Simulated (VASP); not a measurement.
These are PBE GGA, VASP's PBE PAW potentials (set 64) (plane waves; VASP) values and carry that method's errors.

VASP input:

INCAR:
```
# general
SYSTEM  = AlB31N32
PREC    = Normal
ENCUT   = 400   # plane-wave cut-off (eV)
LREAL   = Auto
LASPH   = T   # aspherical one-centre terms
ISYM    = 0
NELECT  = 257.0

# electronic loop
EDIFF   = 1E-5   # SCF stop (eV)
NELM    = 100
NELMIN  = 4
ALGO    = Fast   # Davidson, then RMM-DIIS

# smearing
ISMEAR  = 0
SIGMA   = 0.05   # width (eV)

# functional
GGA     = PE

# spin
ISPIN   = 2
MAGMOM  = 64*0.0156
NUPDOWN = 1

# ions
IBRION  = 2
NSW     = 60   # most ionic steps
ISIF    = 2   # forces and stress, cell fixed
EDIFFG  = -0.03   # ionic stop

# output
LWAVE   = T
LCHARG  = F
LORBIT  = 10
```

**POSCAR**
```
AlB31N32
1
    7.2488848260     0.0000000000     0.0000000000
    0.0000000000     7.2488848260     0.0000000000
   -0.0000000000    -0.0000000000     7.2488848260
B N Al
31 32 1
Direct
  0.5000000000   0.0000000000   0.0000000000
  0.7500000000   0.2500000000   0.0000000000
  0.7500000000   0.0000000000   0.2500000000
  0.0000000000   0.0000000000   0.0000000000
  0.2500000000   0.2500000000   0.0000000000
  0.5000000000   0.5000000000   0.0000000000
  0.7500000000   0.7500000000   0.0000000000
  0.2500000000   0.0000000000   0.2500000000
  0.5027990000   0.2568010000   0.2518910000
  0.7431490000   0.4940840000   0.2509450000
  0.5000000000   0.0000000000   0.5000000000
  0.7441190000   0.2469870000   0.4942700000
  0.7500000000   0.0000000000   0.7500000000
  0.0000000000   0.5000000000   0.0000000000
  0.2500000000   0.7500000000   0.0000000000
  0.0000000000   0.2500000000   0.2500000000
  0.2494390000   0.5006050000   0.2510590000
  0.5020570000   0.7566080000   0.2529940000
  0.0000000000   0.0000000000   0.5000000000
  0.2433970000   0.2446250000   0.4964780000
  0.7544840000   0.7493610000   0.5014570000
  0.2500000000   0.0000000000   0.7500000000
  0.5055630000   0.2502700000   0.7560440000
  0.7473140000   0.4963830000   0.7486340000
  0.0000000000   0.7500000000   0.2500000000
  0.0000000000   0.5000000000   0.5000000000
  0.2461040000   0.7482700000   0.4990880000
  0.0000000000   0.2500000000   0.7500000000
  0.2437540000   0.4971390000   0.7437360000
  0.5052010000   0.7556360000   0.7493400000
  0.0000000000   0.7500000000   0.7500000000
  0.6250000000   0.1250000000   0.1250000000
  0.8750000000   0.3750000000   0.1250000000
  0.8750000000   0.1250000000   0.3750000000
  0.1250000000   0.1250000000   0.1250000000
  0.3787780000   0.3756750000   0.1202730000
  0.6279950000   0.6183040000   0.1251820000
  0.8750000000   0.8750000000   0.1250000000
  0.3797080000   0.1264600000   0.3743830000
  0.6183380000   0.3700150000   0.3770100000
  0.8773430000   0.6298060000   0.3716110000
  0.6318420000   0.1194690000   0.6291040000
  0.8806610000   0.3780770000   0.6289370000
  0.8750000000   0.1250000000   0.8750000000
  0.1250000000   0.6250000000   0.1250000000
  0.3750000000   0.8750000000   0.1250000000
  0.1259300000   0.3751480000   0.3750930000
  0.3685730000   0.6208280000   0.3717210000
  0.6276320000   0.8746890000   0.3769150000
  0.1250000000   0.1250000000   0.6250000000
  0.3799040000   0.3682310000   0.6198080000
  0.6289510000   0.6208770000   0.6242010000
  0.8750000000   0.8750000000   0.6250000000
  0.3750000000   0.1250000000   0.8750000000
  0.6248040000   0.3706120000   0.8704940000
  0.8750000000   0.6250000000   0.8750000000
  0.1250000000   0.8750000000   0.3750000000
  0.1183220000   0.6307970000   0.6214760000
  0.3706810000   0.8726790000   0.6286320000
  0.1250000000   0.3750000000   0.8750000000
  0.3807240000   0.6254860000   0.8752920000
  0.6250000000   0.8750000000   0.8750000000
  0.1250000000   0.8750000000   0.8750000000
  0.4971070000   0.5005510000   0.4946640000
```

**KPOINTS**
```
Automatic
0
Gamma
 1 1 1
0 0 0
```

POTCAR, in this order: B N Al (PBE.64 set). Program: vasp_gam.

Output of the run:

File OSZICAR:
```
...
DAV:   1    -0.537918048311E+03    0.59701E-01   -0.19227E+02   672   0.395E+01    0.325E+00
RMM:   2    -0.538150272646E+03   -0.23222E+00   -0.38633E+00   644   0.543E+00    0.165E+00
RMM:   3    -0.538140891583E+03    0.93811E-02   -0.48011E-01   645   0.186E+00    0.106E+00
RMM:   4    -0.538134003481E+03    0.68881E-02   -0.95311E-02   651   0.735E-01    0.410E-01
RMM:   5    -0.538134644936E+03   -0.64146E-03   -0.14027E-02   649   0.299E-01    0.162E-01
RMM:   6    -0.538134840771E+03   -0.19584E-03   -0.31376E-03   660   0.125E-01    0.826E-02
RMM:   7    -0.538134893921E+03   -0.53150E-04   -0.73616E-04   666   0.566E-02    0.358E-02
RMM:   8    -0.538134889507E+03    0.44140E-05   -0.88829E-05   549   0.219E-02
   5 F= -.53813489E+03 E0= -.53813484E+03  d E =-.157138E+00  mag=     1.0000
       N       E                     dE             d eps       ncg     rms          rms(c)
DAV:   1    -0.538433572313E+03   -0.29868E+00   -0.39882E+01   662   0.179E+01    0.150E+00
RMM:   2    -0.538476644711E+03   -0.43072E-01   -0.76267E-01   644   0.243E+00    0.740E-01
RMM:   3    -0.538474764774E+03    0.18799E-02   -0.96426E-02   646   0.833E-01    0.453E-01
RMM:   4    -0.538473594600E+03    0.11702E-02   -0.18955E-02   652   0.327E-01    0.164E-01
RMM:   5    -0.538473728042E+03   -0.13344E-03   -0.25505E-03   649   0.129E-01    0.664E-02
RMM:   6    -0.538473763511E+03   -0.35468E-04   -0.59945E-04   666   0.534E-02    0.351E-02
RMM:   7    -0.538473771050E+03   -0.75392E-05   -0.11327E-04   626   0.230E-02    0.158E-02
RMM:   8    -0.538473771316E+03   -0.26618E-06   -0.17490E-05   416   0.923E-03
   6 F= -.53847377E+03 E0= -.53847364E+03  d E =-.496020E+00  mag=     1.0000
       N       E                     dE             d eps       ncg     rms          rms(c)
DAV:   1    -0.538532148698E+03   -0.58378E-01   -0.22340E+01   702   0.134E+01    0.112E+00
RMM:   2    -0.538560331614E+03   -0.28183E-01   -0.43532E-01   644   0.184E+00    0.554E-01
RMM:   3    -0.538559097001E+03    0.12346E-02   -0.54192E-02   645   0.637E-01    0.322E-01
RMM:   4    -0.538558646383E+03    0.45062E-03   -0.10647E-02   645   0.251E-01    0.126E-01
RMM:   5    -0.538558812156E+03   -0.16577E-03   -0.16699E-03   656   0.101E-01    0.668E-02
RMM:   6    -0.538558828573E+03   -0.16416E-04   -0.33807E-04   664   0.414E-02    0.272E-02
RMM:   7    -0.538558835355E+03   -0.67828E-05   -0.82492E-05   597   0.197E-02
   7 F= -.53855884E+03 E0= -.53855884E+03  d E =-.850640E-01  mag=     1.0000
       N       E                     dE             d eps       ncg     rms          rms(c)
DAV:   1    -0.538569256357E+03   -0.10428E-01   -0.14177E+00   712   0.338E+00    0.271E-01
RMM:   2    -0.538570828781E+03   -0.15724E-02   -0.27051E-02   644   0.459E-01    0.138E-01
RMM:   3    -0.538570753150E+03    0.75631E-04   -0.33067E-03   645   0.157E-01    0.789E-02
RMM:   4    -0.538570722059E+03    0.31091E-04   -0.64238E-04   645   0.615E-02    0.277E-02
RMM:   5    -0.538570729668E+03   -0.76093E-05   -0.95935E-05   590   0.242E-02
   8 F= -.53857073E+03 E0= -.53857073E+03  d E =-.969584E-01  mag=     1.0000
       N       E                     dE             d eps       ncg     rms          rms(c)
DAV:   1    -0.538580759097E+03   -0.10037E-01   -0.64411E+00   712   0.722E+00    0.617E-01
RMM:   2    -0.538590255381E+03   -0.94963E-02   -0.13659E-01   644   0.104E+00    0.304E-01
RMM:   3    -0.538590226929E+03    0.28452E-04   -0.15899E-02   645   0.350E-01    0.191E-01
RMM:   4    -0.538590005987E+03    0.22094E-03   -0.35634E-03   648   0.141E-01    0.705E-02
RMM:   5    -0.538590060013E+03   -0.54026E-04   -0.55087E-04   659   0.574E-02    0.377E-02
RMM:   6    -0.538590060659E+03   -0.64625E-06   -0.11126E-04   636   0.234E-02    0.167E-02
RMM:   7    -0.538590062963E+03   -0.23036E-05   -0.29476E-05   441   0.116E-02
   9 F= -.53859006E+03 E0= -.53859006E+03  d E =-.193333E-01  mag=     1.0000
       N       E                     dE             d eps       ncg     rms          rms(c)
DAV:   1    -0.538594440922E+03   -0.43803E-02   -0.61646E-01   712   0.224E+00    0.188E-01
RMM:   2    -0.538595303712E+03   -0.86279E-03   -0.13017E-02   644   0.323E-01    0.946E-02
RMM:   3    -0.538595299714E+03    0.39979E-05   -0.15224E-03   647   0.108E-01    0.590E-02
RMM:   4    -0.538595277342E+03    0.22372E-04   -0.33300E-04   646   0.433E-02    0.201E-02
RMM:   5    -0.538595282050E+03   -0.47087E-05   -0.52762E-05   492   0.175E-02
  10 F= -.53859528E+03 E0= -.53859528E+03  d E =-.245524E-01  mag=     1.0000
       N       E                     dE             d eps       ncg     rms          rms(c)
DAV:   1    -0.538599582209E+03   -0.43049E-02   -0.10261E+00   728   0.287E+00    0.214E-01
RMM:   2    -0.538600711626E+03   -0.11294E-02   -0.17799E-02   644   0.373E-01    0.112E-01
RMM:   3    -0.538600688336E+03    0.23290E-04   -0.23918E-03   649   0.130E-01    0.602E-02
RMM:   4    -0.538600676797E+03    0.11539E-04   -0.47195E-04   649   0.508E-02    0.209E-02
RMM:   5    -0.538600683218E+03   -0.64206E-05   -0.78636E-05   535   0.197E-02
  11 F= -.53860068E+03 E0= -.53860068E+03  d E =-.540117E-02  mag=     1.0000
       N       E                     dE             d eps       ncg     rms          rms(c)
DAV:   1    -0.538600695852E+03   -0.19055E-04   -0.29850E-03   776   0.155E-01    0.120E-02
RMM:   2    -0.538600698342E+03   -0.24899E-05   -0.47298E-05   493   0.190E-02    0.658E-03
RMM:   3    -0.538600698051E+03    0.29140E-06   -0.57197E-06   381   0.647E-03    0.372E-03
RMM:   4    -0.538600697962E+03    0.89090E-07   -0.12049E-06   348   0.251E-03
  12 F= -.53860070E+03 E0= -.53860070E+03  d E =-.541591E-02  mag=     1.0000
       N       E                     dE             d eps       ncg     rms          rms(c)
DAV:   1    -0.538602552823E+03   -0.18548E-02   -0.35514E-01   679   0.170E+00    0.115E-01
RMM:   2    -0.538602867960E+03   -0.31514E-03   -0.51753E-03   644   0.199E-01    0.607E-02
RMM:   3    -0.538602882087E+03   -0.14126E-04   -0.85467E-04   651   0.725E-02    0.325E-02
RMM:   4    -0.538602887114E+03   -0.50275E-05   -0.15668E-04   644   0.278E-02    0.138E-02
RMM:   5    -0.538602888932E+03   -0.18176E-05   -0.24358E-05   433   0.112E-02
  13 F= -.53860289E+03 E0= -.53860289E+03  d E =-.219097E-02  mag=     1.0000
       N       E                     dE             d eps       ncg     rms          rms(c)
DAV:   1    -0.538602927040E+03   -0.39926E-04   -0.86311E-03   760   0.264E-01    0.184E-02
RMM:   2    -0.538602935719E+03   -0.86789E-05   -0.13351E-04   644   0.320E-02    0.956E-03
RMM:   3    -0.538602936494E+03   -0.77578E-06   -0.22389E-05   410   0.117E-02    0.556E-03
RMM:   4    -0.538602936658E+03   -0.16405E-06   -0.36267E-06   378   0.422E-03
  14 F= -.53860294E+03 E0= -.53860294E+03  d E =-.223870E-02  mag=     1.0000
       N       E                     dE             d eps       ncg     rms          rms(c)
DAV:   1    -0.538603466281E+03   -0.52979E-03   -0.22981E-01   680   0.132E+00    0.935E-02
RMM:   2    -0.538603652450E+03   -0.18617E-03   -0.33065E-03   644   0.156E-01    0.493E-02
RMM:   3    -0.538603645490E+03    0.69598E-05   -0.52402E-04   649   0.569E-02    0.241E-02
RMM:   4    -0.538603648440E+03   -0.29499E-05   -0.10177E-04   598   0.220E-02    0.103E-02
RMM:   5    -0.538603649755E+03   -0.13146E-05   -0.17292E-05   408   0.856E-03
  15 F= -.53860365E+03 E0= -.53860365E+03  d E =-.713096E-03  mag=     1.0000
       N       E                     dE             d eps       ncg     rms          rms(c)
DAV:   1    -0.538603673506E+03   -0.25066E-04   -0.69767E-03   744   0.230E-01    0.163E-02
RMM:   2    -0.538603678612E+03   -0.51060E-05   -0.96111E-05   619   0.266E-02    0.878E-03
RMM:   3    -0.538603678100E+03    0.51169E-06   -0.14358E-05   380   0.957E-03    0.437E-03
RMM:   4    -0.538603678095E+03    0.49331E-08   -0.24609E-06   372   0.344E-03
  16 F= -.53860368E+03 E0= -.53860368E+03  d E =-.741437E-03  mag=     1.0000
```

OUTCAR:
```
------------------------ aborting loop because EDIFF is reached ----------------------------------------
  FORCE on cell =-STRESS in cart. coord.  units (eV):
  Direction    XX          YY          ZZ          XY          YZ          ZX
  --------------------------------------------------------------------------------------
  Total       21.6267060     21.5465638     21.5695643      0.3958709      0.3714179     -0.3476428
  in kB       90.9677305     90.6306310     90.7273772      1.6651392      1.5622833     -1.4622788
  external PRESSURE =      90.7752462 kB  Pullay stress =       0.0000000 kB
  volume of cell :      380.90
      direct lattice vectors                 reciprocal lattice vectors
     7.248884826  0.000000000  0.000000000     0.137952254  0.000000000  0.000000000
     0.000000000  7.248884826  0.000000000     0.000000000  0.137952254  0.000000000
     0.000000000  0.000000000  7.248884826     0.000000000  0.000000000  0.137952254
  FREE ENERGIE OF THE ION-ELECTRON SYSTEM (eV)
  ---------------------------------------------------
  free  energy   TOTEN  =      -538.6036780953 eV

  energy  without entropy=     -538.6036780895  energy(sigma->0) =     -538.60367809

 total charge

# of ion       s       p       d       tot
------------------------------------------
    1        0.685   1.413   0.000   2.098
    2        0.672   1.361   0.000   2.033
    3        0.672   1.361   0.000   2.034
    4        0.672   1.361   0.000   2.033
    5        0.673   1.362   0.000   2.034
    6        0.673   1.366   0.000   2.038
    7        0.673   1.362   0.000   2.034
    8        0.673   1.362   0.000   2.034
    9        0.676   1.382   0.000   2.058
   10        0.676   1.381   0.000   2.057
   11        0.673   1.365   0.000   2.038
   12        0.673   1.374   0.000   2.047
   13        0.672   1.361   0.000   2.033
   14        0.685   1.413   0.000   2.098
   15        0.673   1.362   0.000   2.034
   16        0.672   1.361   0.000   2.034
   17        0.674   1.377   0.000   2.051
   18        0.674   1.376   0.000   2.051
   19        0.685   1.413   0.000   2.098
   20        0.676   1.382   0.000   2.057
   21        0.676   1.381   0.000   2.057
   22        0.673   1.362   0.000   2.034
   23        0.673   1.374   0.000   2.048
   24        0.673   1.374   0.000   2.048
   25        0.673   1.362   0.000   2.035
   26        0.673   1.366   0.000   2.038
   27        0.674   1.377   0.000   2.051
   28        0.672   1.361   0.000   2.033
   29        0.676   1.381   0.000   2.057
   30        0.676   1.381   0.000   2.057
   31        0.673   1.362   0.000   2.035
   32        1.226   2.737   0.000   3.963
   33        1.226   2.737   0.000   3.963
   34        1.235   2.711   0.000   3.947
   35        1.225   2.729   0.000   3.954
   36        1.223   2.713   0.000   3.936
   37        1.223   2.713   0.000   3.936
   38        1.225   2.729   0.000   3.953
   39        1.232   2.689   0.000   3.921
   40        1.235   2.793   0.000   4.029
   41        1.232   2.689   0.000   3.921
   42        1.223   2.712   0.000   3.936
   43        1.223   2.712   0.000   3.936
   44        1.234   2.705   0.000   3.940
   45        1.227   2.734   0.000   3.961
   46        1.227   2.734   0.000   3.961
   47        1.223   2.713   0.000   3.936
   48        1.242   2.771   0.000   4.013
   49        1.223   2.713   0.000   3.936
   50        1.226   2.737   0.000   3.963
   51        1.235   2.793   0.000   4.028
   52        1.235   2.793   0.000   4.028
   53        1.226   2.737   0.000   3.963
   54        1.235   2.712   0.000   3.947
   55        1.223   2.713   0.000   3.936
   56        1.235   2.712   0.000   3.947
   57        1.227   2.734   0.000   3.961
   58        1.223   2.713   0.000   3.936
   59        1.223   2.713   0.000   3.936
   60        1.226   2.737   0.000   3.963
   61        1.232   2.688   0.000   3.920
   62        1.226   2.737   0.000   3.963
   63        1.225   2.729   0.000   3.954
   64        0.442   0.611   0.000   1.053
--------------------------------------------------
tot         60.657 130.470   0.000 191.127

 magnetization (x)

# of ion       s       p       d       tot
------------------------------------------
    1        0.000   0.006   0.000   0.006
    2        0.000   0.008   0.000   0.009
    3        0.000   0.007   0.000   0.007
    4        0.000   0.007   0.000   0.007
    5        0.000   0.007   0.000   0.007
    6        0.000   0.006   0.000   0.007
    7        0.000   0.007   0.000   0.007
    8        0.000   0.007   0.000   0.007
    9        0.000   0.007   0.000   0.007
   10        0.000   0.007   0.000   0.007
   11        0.000   0.006   0.000   0.007
   12        0.000   0.007   0.000   0.007
   13        0.000   0.008   0.000   0.009
   14        0.000   0.006   0.000   0.006
   15        0.000   0.007   0.000   0.007
   16        0.000   0.007   0.000   0.007
   17        0.000   0.007   0.000   0.007
...
```
(Selected blocks of OUTCAR.)

**CONTCAR**
```
AlB31N32
   1.00000000000000
     7.2488848260000003    0.0000000000000000    0.0000000000000000
     0.0000000000000000    7.2488848260000003    0.0000000000000000
     0.0000000000000000    0.0000000000000000    7.2488848260000003
  B               N               Al
    31    32     1
Direct
     0.5009840668163077    0.9990036267055415    0.0003477811183959
     0.7496378172823202    0.2499786075098463    0.0000155901742624
     0.7495898154444715    0.9980639364603721    0.2484020793411066
     0.0009565463442453    0.9987285087542371    0.0004698070964080
     0.2487046071569064    0.2500242190901883    0.0012992686663598
     0.5010355021064841    0.4986324509190835    0.0004999328165246
     0.7496384902655587    0.7509337181728920    0.0013048626103437
     0.2486303654961165    0.9992965142894609    0.2482930245090443
     0.5035721964897867    0.2465812263923566    0.2446927567832139
     0.7531251810780148    0.4960906852488978    0.2446626891529276
     0.5010299950528248    0.9988143269872934    0.5006623770199552
     0.7526346978496199    0.2470481183503011    0.4983762296327338
     0.7496867518609686    0.9993226452610759    0.7493354727373459
     0.0007322246859925    0.4987265448634239    0.0003202075474719
     0.2486334999072461    0.7509962167231732    0.9999617789094095
     0.0015985575727315    0.2500465267765251    0.2483419890773188
     0.2455556897158359    0.5009817777444509    0.2451675925788793
     0.4986882707040952    0.7540984995920065    0.2451662231335031
     0.0007127921186759    0.9989571087936828    0.5005670017424281
     0.2450739795327214    0.2464928566920330    0.5031149426246042
     0.7532153030815641    0.7545905965176812    0.5031967342155766
     0.2487652547710656    0.9980573432636362    0.7492302730984213
     0.4987567891372804    0.2469690710421554    0.7523651830604871
     0.7526925689753212    0.5009840706326666    0.7523752453402930
     0.0003900580403244    0.7509732889156748    0.2483283622283572
     0.0008702859074550    0.4986891503448855    0.5006180822782171
     0.2455447855868593    0.7540841147669942    0.4983132398743996
     0.0003419984380071    0.2500072750643938    0.7492731036338907
     0.2450314404413051    0.4960826161573830    0.7527456962729762
     0.5036237851181242    0.7545938255491589    0.7527986259021530
     0.0016612230922792    0.7509619963271567    0.7492708565666325
     0.6253144747550932    0.1219010537719115    0.1221296501042242
     0.8777893693503211    0.3743336101821089    0.1220769986843577
     0.8774196241007154    0.1222177549514623    0.3746576725729477
     0.1250236515955651    0.1245092459059687    0.1246484886272032
     0.3751250714213257    0.3745989933009815    0.1244759553688885
     0.6250637497554870    0.6245213181156660    0.1244618412709361
     0.8751642320971833    0.8746088508652233    0.1246987404634775
     0.3751454096139753    0.1244227873085800    0.3747402443408978
     0.6397223258354433    0.3598963506180671    0.3589403101647631
     0.8752788372880657    0.6245299869432571    0.3747815385101935
     0.6249303331810532    0.1241685970671652    0.6246191261017234
     0.8754664660437520    0.3747567825401935    0.6245883890662496
     0.8751051610126117    0.1245464592622707    0.8747163945495317
     0.1227072813642991    0.6249117606819261    0.1223218020436015
     0.3747509011506776    0.8769950098716813    0.1222973919894758
     0.1248448020202332    0.3746223753053973    0.3747467954094403
     0.3607145334894418    0.6389228227190074    0.3603384316781563
     0.6250844641507524    0.8748239704476788    0.3748057867129307
     0.1225163990841594    0.1218842845807932    0.6249422292358732
     0.3593189870977943    0.3598163465184709    0.6393902289087725
     0.6398566407402300    0.6403662691035443    0.6394694652531318
     0.8778484011193204    0.8771732773641515    0.6249829733965422
     0.3750009227710648    0.1222336974463757    0.8771053062255064
     0.6249446818430890    0.3747099188558491    0.8751427408171647
     0.8774673485090739    0.6247153146069140    0.8771021363609159
     0.1226795189100179    0.8769564501712087    0.3744172416524351
     0.1248152528925584    0.6245370275327329    0.6246836345954614
     0.3751626972936993    0.8748262996628463    0.6246866935632546
     0.1224851012632195    0.3743033707493900    0.8773972879614395
     0.3751652486740217    0.6244995670351561    0.8748697580945385
     0.6253741259735689    0.8771874986581616    0.8774418524730949
     0.1250972062422765    0.8746299546651938    0.8746919994521533
     0.5011752392894115    0.4985345292820614    0.5008458846070863
```

At this cut-off the stress carries a Pulay error, which pulls relaxed volumes low. The cell is charged, with a uniform compensating background. The supercell is sampled at Γ alone, which is coarse: total energies, pressure and levels can be off, energies of defects by several tenths of an eV.

The cell is a supercell with a defect, built from BN (zinc blende): Al_B, charge -1. Al has as many valence electrons as the B it replaces, so the extra electron goes into a conduction-band state spread over the whole cell, not into a level bound at the Al: this is no true charge state of the defect.
